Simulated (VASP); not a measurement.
# TlS (Fm-3m) in VASP: single point with PBE

Aim: the single point of TlS with PBE.

Program: VASP 6.6.1. These are calculated values, not measurements. Logs are shortened: lines on timing, memory, paths and dates and some standing lists are left out, and cuts for length are marked.

**1. The cell of the first run**

Symmetry: Fm-3m, No. 225, cubic system. The conventional cell has a = 5.880 Å, b = 5.880 Å, c = 5.880 Å, α = 90.00°, β = 90.00°, γ = 90.00°. Tl (site symmetry m-3m) has 6 S at 2.94 Å within 3.9 Å. S (site symmetry m-3m) has 6 Tl at 2.94 Å within 3.9 Å.

The cell was generated, and may not be a known phase.

**2. Single point, PBE**

Input file INCAR:

```
  PREC = Accurate
  ENCUT = 500
  EDIFF = 1E-6
  ISMEAR = 0
  SIGMA = 0.1
  LREAL = False
  LASPH = True
  NELM = 120
  ALGO = Normal
  ISIF = 2
  LWAVE = False
  LCHARG = False
  GGA = PE
  NBANDS = 16
  GGA_COMPAT = False
```

Input file KPOINTS:

```
regular mesh
0
Gamma
  6 6 6
```

Input file POSCAR:

```
TlS
1.0
    0.0000000000      2.9400231378      2.9400231378
    2.9400231378      0.0000000000      2.9400231378
    2.9400231378      2.9400231378      0.0000000000
Tl S
1 1
Direct
    0.5000000000      0.5000000000      0.5000000000
    0.0000000000      0.0000000000      0.0000000000
```

Potentials or basis: VASP PAW PBE potentials, release 64 (Tl_d, S).

Launch:

```console
$ cat potpaw_PBE.64/Tl_d/POTCAR potpaw_PBE.64/S/POTCAR > POTCAR
$ mpirun -np 1 vasp_std > vasp.out
```

OUTCAR:

```text
PREC = Accurate
   ENCUT = 500
   EDIFF = 1E-6
   ISMEAR = 0
   LREAL = False
   LASPH = True
   NELM = 120
   ISIF = 2
   GGA = PE

 ion  position               nearest neighbor table
   1  0.500  0.500  0.500-   2 2.94   2 2.94   2 2.94   2 2.94   2 2.94   2 2.94
   2  0.000  0.000  0.000-   1 2.94   1 2.94   1 2.94   1 2.94   1 2.94   1 2.94

  LATTYP: Found a face centered cubic cell.
 ALAT       =     5.8800462756

  Lattice vectors:

 A1 = (   0.0000000000,   2.9400231378,   2.9400231378)
 A2 = (   2.9400231378,   0.0000000000,   2.9400231378)
 A3 = (   2.9400231378,   2.9400231378,   0.0000000000)

Analysis of symmetry for initial positions (statically):
=====================================================================
 Subroutine PRICEL returns:
 Original cell was already a primitive cell.

 Routine SETGRP: Setting up the symmetry group for a
 face centered cubic supercell.

 Subroutine GETGRP returns: Found 48 space group operations
 (whereof 48 operations were pure point group operations)
 out of a pool of 48 trial point group operations.

The static configuration has the point symmetry O_h .

Analysis of symmetry for dynamics (positions and initial velocities):
=====================================================================
 Subroutine PRICEL returns:
 Original cell was already a primitive cell.

 Routine SETGRP: Setting up the symmetry group for a
 face centered cubic supercell.

 Subroutine GETGRP returns: Found 48 space group operations
 (whereof 48 operations were pure point group operations)
 out of a pool of 48 trial point group operations.

The dynamic configuration has the point symmetry O_h .

 Subroutine INISYM returns: Found 48 space group operations
 (whereof 48 operations are pure point group operations),
 and found     1 'primitive' translations

----------------------------------------------------------------------------------------

                                     Primitive cell

  volume of cell :      50.8256

  direct lattice vectors                    reciprocal lattice vectors
     0.000000000  2.940023138  2.940023138    -0.170066689  0.170066689  0.170066689
     2.940023138  0.000000000  2.940023138     0.170066689 -0.170066689  0.170066689
     2.940023138  2.940023138  0.000000000     0.170066689  0.170066689 -0.170066689

  length of vectors
     4.157820595  4.157820595  4.157820595     0.294564146  0.294564146  0.294564146

[... 70 lines left out ...]
   NELM   =    120;   NELMIN=  2; NELMDL= -5     # of ELM steps
   EDIFF  = 0.1E-05   stopping-criterion for ELM
   LREAL  =      F    real-space projection
   EDIFFG = 0.1E-04   stopping-criterion for IOM
   NSW    =      0    number of steps for IOM
   IBRION =     -1    ionic relax: 0-MD 1-quasi-New 2-CG
   NFREE  =      0    steps in history (QN), initial steepest desc. (CG)
   ISIF   =      2    stress and relaxation
   ISYM   =      2    0-nonsym 1-usesym 2-fastsym
   POTIM  = 0.5000    time-step for ionic-motion
   TEBEG  =    0.0;   TEEND  =   0.0 temperature during run
   PSTRESS=    0.0 pullay stress
   NELECT =      19.0000    total number of electrons
   NUPDOWN=      -1.0000    fix difference up-down
   EMIN   =  10.00;   EMAX   =-10.00  energy-range for DOS
   EFERMI =   0.00;   METHOD = LEGACY
   ISMEAR =     0;   SIGMA  =   0.10  broadening in eV -4-tet -1-fermi 0-gaus
   EFERMI_NEDOS =   21; number of points for ismear=-14 and -15
   IALGO  =     38    algorithm
   IMIX   =      4    mixing-type and parameters
     AMIX     =   0.40;   BMIX     =  1.00
     AMIX_MAG =   1.60;   BMIX_MAG =  1.00
  volume/ion in A,a.u.               =      25.41       171.49
  Fermi-wavevector in a.u.,A,eV,Ry     =   1.179321  2.228593 18.922949  1.390798
  Thomas-Fermi vector in A             =   2.315634
   LORBIT       =      0    0 simple, 1 ext, 2 COOP (PROOUT), +10 PAW based schemes
   GGA     = PE    functional components
   LHFCALC =     F    Hartree Fock is set to
   AEXX    =    0.0000 exact exchange contribution
   IVDW    =     0    specifies the selected vdW correction
   LEPSILON=     F    determine dielectric tensor
   LRPA    =     F    only Hartree local field effects (RPA)
 non-spin polarized calculation
 Gauss-broadening in eV      SIGMA  =   0.10
  energy-cutoff  :      500.00
  volume of cell :       50.83
 maximum number of plane-waves:      1308
   NGX = 15   NGY = 15   NGZ = 15

 number of electron      19.0000005 magnetization

 Free energy of the ion-electron system (eV)
  ---------------------------------------------------
  ext. energy  EPLUGINS =         0.00000000
  ---------------------------------------------------
  free energy    TOTEN  =        -6.66641080 eV

  energy without entropy =       -6.65887866  energy(sigma->0) =       -6.66264473

 E-fermi :   4.9243     XC(G=0):  -9.6685

 val. band max:        4.7657366237   @ k =   0.1667   0.1667   0.0000
 cond. band min:       4.9289280204   @ k =   0.3333   0.1667   0.0000
 fundamental gap:      0.1631913968
 Fermi energy:         4.9243083296

 k-point     1 :       0.0000    0.0000    0.0000
  band No.  band energies     occupation
      1      -8.1281      2.00000
      2      -5.9183      2.00000
      3      -5.9183      2.00000
      4      -5.9183      2.00000
      5      -5.9084      2.00000
      6      -5.9084      2.00000
[... 281 lines left out ...]
      3      -5.9107      2.00000
      4      -5.8362      2.00000
      5      -5.7754      2.00000
      6      -5.0560      2.00000
[... 8 lines left out ...]
     15      16.0793      0.00000
     16      17.7856      0.00000

------------------------ aborting loop because EDIFF is reached ----------------------------------------

  FORCE on cell =-STRESS in cart. coord.  units (eV):
  Direction    XX          YY          ZZ          XY          YZ          ZX
  --------------------------------------------------------------------------------------
  -------------------------------------------------------------------------------------
  Total       -0.1222408     -0.1222408     -0.1222408     -0.0000000      0.0000000     -0.0000000
  in kB       -3.8534031     -3.8534031     -3.8534031     -0.0000000      0.0000000     -0.0000000
  external PRESSURE =      -3.8534031 kB  Pullay stress =       0.0000000 kB

 VOLUME and BASIS-vectors are now :
 -----------------------------------------------------------------------------
  energy-cutoff  :      500.00
  volume of cell :       50.83
      direct lattice vectors                 reciprocal lattice vectors
     0.000000000  2.940023138  2.940023138    -0.170066689  0.170066689  0.170066689
     2.940023138  0.000000000  2.940023138     0.170066689 -0.170066689  0.170066689
     2.940023138  2.940023138  0.000000000     0.170066689  0.170066689 -0.170066689

 POSITION                                       TOTAL-FORCE (eV/Angst)
 -----------------------------------------------------------------------------------
      2.94002      2.94002      2.94002        -0.000000      0.000000      0.000000
      0.00000      0.00000      0.00000         0.000000     -0.000000     -0.000000
 -----------------------------------------------------------------------------------
    total drift:                                0.000000      0.000000      0.000000

  FREE ENERGIE OF THE ION-ELECTRON SYSTEM (eV)
  ---------------------------------------------------
  free  energy   TOTEN  =        -6.6664107992 eV

  energy  without entropy=       -6.6588786624  energy(sigma->0) =       -6.66264473
```

stdout:

```text
POSCAR found type information on POSCAR TlS
 POSCAR found :  2 types and       2 ions
 scaLAPACK will be used
 LDA part: xc-table for (Slater+PW92), standard interpolation
 POSCAR, INCAR and KPOINTS ok, starting setup
 FFT: planning ... GRIDC
 FFT: planning ... GRID_SOFT
 FFT: planning ... GRID
 WAVECAR not read
 entering main loop
```

It took 15 s on 1 thread of Intel Xeon (Emerald Rapids), shared host; peak memory 0.17 GiB.

Results:

```yaml
Free_energy: -6.6664 eV
Pressure: -0.4 GPa
Band_gap_on_the_k_mesh: zero (an odd number of electrons rules out a gap without spin polarisation)
```

Levels at points of the mesh, in eV from the Fermi level:
```
           k point  band 7  band 8  band 9  band 10  band 11  band 12  band 13  band 14
(0.00, 0.00, 0.00)   -3.60   -1.70   -1.70    -1.70     7.66     7.66     7.66     7.97
(0.50, 0.00, 0.00)   -6.70   -1.20   -1.20     1.72     1.82     3.86     3.86    10.01
(0.50, 0.50, 0.00)   -4.44   -4.26   -2.80    -2.80     5.15     6.82     7.63     7.63
```

Caveat: spin-orbit coupling is left out, which moves the levels of the heavy elements; an odd number of electrons without spin polarisation forces a metal; a magnetic or distorted state may lie lower.

The gap in the log of VASP goes by the Fermi energy; the results here count the filled bands.